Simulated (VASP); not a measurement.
These are PBE GGA, VASP's PBE PAW potentials (set 64) (plane waves; VASP) values and carry that method's errors.

The input files of a VASP run:

KPOINTS:
```
k-points along high-symmetry lines
15
Line-mode
Reciprocal
  0.000000   0.000000   0.000000 ! GAMMA
  0.500000   0.000000   0.500000 ! X

  0.500000   0.000000   0.500000 ! X
  0.625000   0.250000   0.625000 ! U

  0.375000   0.375000   0.750000 ! K
  0.000000   0.000000   0.000000 ! GAMMA

  0.000000   0.000000   0.000000 ! GAMMA
  0.500000   0.500000   0.500000 ! L

  0.500000   0.500000   0.500000 ! L
  0.500000   0.250000   0.750000 ! W

  0.500000   0.250000   0.750000 ! W
  0.500000   0.000000   0.500000 ! X
```

INCAR:
```
ALGO  =  Normal
EDIFF  =  1E-6
ENCUT  =  520
GGA  =  PE
ICHARG  =  11
ISMEAR  =  0
LASPH  =  .TRUE.
LCHARG  =  .FALSE.
LMAXMIX  =  4
LREAL  =  .FALSE.
LWAVE  =  .FALSE.
NELM  =  100
PREC  =  Accurate
SIGMA  =  0.05
SYSTEM  =  Mg2Ge
```

File POSCAR:
```
Mg2Ge
1
    0.0000000000     3.2060677739     3.2060677739
    3.2060677739     0.0000000000     3.2060677739
    3.2060677739     3.2060677739    -0.0000000000
Mg Ge
2 1
Direct
  0.2500000000   0.2500000000   0.2500000000
  0.7500000000   0.7500000000   0.7500000000
  1.0000000000   0.0000000000   0.0000000000
```

POTCAR, in this order: Mg Ge_d (PBE.64 set). Program: vasp_std. Read from the step before: CHGCAR.

Output of the run:

OSZICAR:
```
       N       E                     dE             d eps       ncg     rms          rms(c)
DAV:   1     0.769529701902E+02    0.76953E+02   -0.90151E+03  2445   0.224E+03
DAV:   2     0.225875507112E+01   -0.74694E+02   -0.72537E+02  2445   0.415E+02
DAV:   3    -0.685977505568E+01   -0.91185E+01   -0.87785E+01  2925   0.958E+01
DAV:   4    -0.710975857594E+01   -0.24998E+00   -0.24979E+00  2740   0.166E+01
DAV:   5    -0.711567879630E+01   -0.59202E-02   -0.59198E-02  3058   0.272E+00
DAV:   6    -0.711588166231E+01   -0.20287E-03   -0.20286E-03  2802   0.416E-01
DAV:   7    -0.711589366322E+01   -0.12001E-04   -0.12001E-04  3401   0.935E-02
DAV:   8    -0.711589391901E+01   -0.25579E-06   -0.25605E-06  2247   0.107E-02
   1 F= -.71158939E+01 E0= -.71156868E+01  d E =-.414139E-03
```

### OUTCAR
```
 val. band max:        3.4558311652   @ k =   0.0000   0.0000   0.0000

 cond. band min:       3.6063296452   @ k =   0.5000   0.0000   0.5000



 k-point     1 :       0.0000    0.0000    0.0000
  band No.  band energies     occupation
      1     -20.2323      2.00000
      2     -20.2323      2.00000
      3     -20.2323      2.00000
      4     -20.2148      2.00000
      5     -20.2148      2.00000
      6      -6.2337      2.00000
      7       3.4558      1.98093
      8       3.4558      1.98092
      9       3.4558      1.98092
     10       4.4208      0.00000
     11       6.2406      0.00000
     12       6.2406      0.00000
     13       6.2406      0.00000

 k-point     2 :       0.0357    0.0000    0.0357
  band No.  band energies     occupation
      1     -20.2323      2.00000
      2     -20.2322      2.00000
      3     -20.2322      2.00000
      4     -20.2148      2.00000
      5     -20.2148      2.00000
      6      -6.2196      2.00000
      7       3.2435      2.00000
      8       3.4024      1.99988
      9       3.4024      1.99988
     10       4.6445      0.00000
     11       6.1800      0.00000
     12       6.3165      0.00000
     13       6.3165      0.00000

 k-point     3 :       0.0714    0.0000    0.0714
  band No.  band energies     occupation
      1     -20.2323      2.00000
      2     -20.2322      2.00000
      3     -20.2322      2.00000
      4     -20.2148      2.00000
      5     -20.2148      2.00000
      6      -6.1776      2.00000
      7       2.8400      2.00000
      8       3.2585      2.00000
      9       3.2585      2.00000
     10       5.0757      0.00000
     11       6.0168      0.00000
     12       6.5271      0.00000
     13       6.5271      0.00000

 k-point     4 :       0.1071    0.0000    0.1071
  band No.  band energies     occupation
      1     -20.2324      2.00000
      2     -20.2320      2.00000
      3     -20.2320      2.00000
      4     -20.2149      2.00000
...
```

The density is held fixed in this step, so its total energy and stress have no physical meaning.

The compound is Mg2Ge in the antifluorite structure. It was relaxed first.
